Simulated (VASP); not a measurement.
A 71-atom supercell of AlN (wurtzite) holds C on the N site with a neighbouring Al vacancy in charge state +0. It is relaxed twice: once without spin polarisation (moment 0), and once spin-polarised with the total moment held at 2 μB. Calculation: PBE GGA, VASP's PBE PAW potentials (set 64) (plane waves; VASP 6.6.1). Numerical set-up: PREC = Normal, LREAL = Auto, ISYM = 0, EDIFF = 1E-5, 400 eV cut-off, 1×1×1 Γ-centred mesh, Gaussian smearing of 0.050 eV, potentials Al N C.

The supercell is sampled at Γ alone, which is coarse: total energies, pressure and levels can be off, energies of defects by several tenths of an eV.

Problem. Which of these two states lies lower, and by how much?

Solution. The state with 2 μB lies lower, by 0.41 eV. The run without spin polarisation has levels partly filled by the smearing, so this is not the splitting from a true singlet. An open-shell singlet and higher moments were not tried, so the ground state may be another.

The cell is a supercell with a defect, built from AlN (wurtzite).
